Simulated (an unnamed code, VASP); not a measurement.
# Two plane-wave programs on Mn3N

File INCAR:

```
  PREC = Accurate
  ENCUT = 600
  EDIFF = 1E-6
  ISMEAR = 0
  SIGMA = 0.1
  LREAL = F
  LASPH = T
  NELM = 150
  ALGO = Normal
  ISIF = 3
  LWAVE = F
  LCHARG = F
  ISPIN = 2
  MAGMOM = 4 4 4 0
  LORBIT = 11
  LMAXMIX = 4
  GGA = PE
  IBRION = 2
  NSW = 90
  EDIFFG = -0.04
```

The input KPOINTS:

```
Automatic mesh
0
Gamma
  4 4 4
```

POSCAR

```
Mn3N
1.0
    3.9137448500      0.0000000000      0.0000000000
    0.0000000000      3.9137448500      0.0000000000
    0.0000000000      0.0000000000      3.9137448500
Mn N
3 1
Direct
    0.0000000000      0.5000000000      0.5000000000
    0.5000000000      0.0000000000      0.5000000000
    0.5000000000      0.5000000000      0.0000000000
    0.0000000000      0.0000000000      0.0000000000
```

Input for the unnamed code:

```yaml
crystal:
  lattice:
    - [3.91374485, 0.0, 0.0]
    - [0.0, 3.91374485, 0.0]
    - [0.0, 0.0, 3.91374485]
  atoms:
    - { symbol: Mn, position: [0.0, 0.5, 0.5], spin: 4.0 }
    - { symbol: Mn, position: [0.5, 0.0, 0.5], spin: 4.0 }
    - { symbol: Mn, position: [0.5, 0.5, 0.0], spin: 4.0 }
    - { symbol: "N", position: [0.0, 0.0, 0.0] }
basis:
  ecutwfc: 420
kpoints:
  mp_grid: { grid: [4, 4, 4] }
hamiltonian:
  xc: pbe
scf:
  occupations: { method: gaussian, width: 0.1 }
  lower_state_search: "off"
output:
  forces: true
  stress: true
  eigenvalues: true
  populations: true
magnetization:
  spin_polarized: true
relax:
  adjacent_minimum: "off"
  f_tol: 0.04
  max_steps: 70
  cell: { stress_tol: 0.4 }
```

Change from the starting cell: species swapped into the PrDy3 type (Pm-3m, No. 221).

Alike in both runs: task relaxation of cell and atoms; functional PBE; k mesh 4 × 4 × 4; occupations gaussian, width 0.1 eV; collinear spin.

|  | VASP | unnamed code |
| --- | --- | --- |
| version | VASP 6.6.1 | unnamed code |
| potentials or method | VASP PAW PBE potentials, release 64 (Mn_pv, N) | scalar-relativistic, plane waves, PAW |
| plane-wave cutoff (eV) | 600 | 420 |
| valence electrons in the cell | 44 | 50 |

The unnamed code gave:

| Item | Value |
| --- | --- |
| gap on the k mesh at the Fermi level, each at its own relaxed structure (eV) | none |
| net moment per atom (μB) | 1.27 |
| size of the moment on the site where the two differ most (μB) | 1.62 |
| relaxed volume (Å³/atom) | 9.97 |
| relaxed cell length with the largest relative difference (Å) | 3.417 |
| energy change over the relaxation (meV/atom) | -461 |

**Question.** What did VASP give for the same quantities?

**Answer.** gap on the k mesh at the Fermi level, each at its own relaxed structure (eV): none; net moment per atom (μB): 1.28; size of the moment on the site where the two differ most (μB): 1.68; relaxed volume (Å³/atom): 9.98; relaxed cell length with the largest relative difference (Å): 3.417; energy change over the relaxation (meV/atom): -454.

Site moments also hang on the region over which each program counts them. A gap of «none» marks a metal or a gap that the smearing closes. The two sets of potentials don't hold the same shells in valence.

Caveats: the k mesh is coarse (spacing up to 0.40 Å⁻¹), so the values aren't converged; the volume moved by over 15 %.

Cost of the runs:

- unnamed code: 33 s of wall time on 1 thread of an Arm Neoverse V2, started by `dft run input.yaml --threads 1 --pin off --max-ram 2048MiB --backend cpu --events-out ev --progress --plain --runs-dir out`.

Each time is that of a single run on a host shared with other jobs, which can slow it. The unnamed code's time covers its whole relaxation, of 10 steps. The unnamed code was a development build. These times show the scale of the cost.
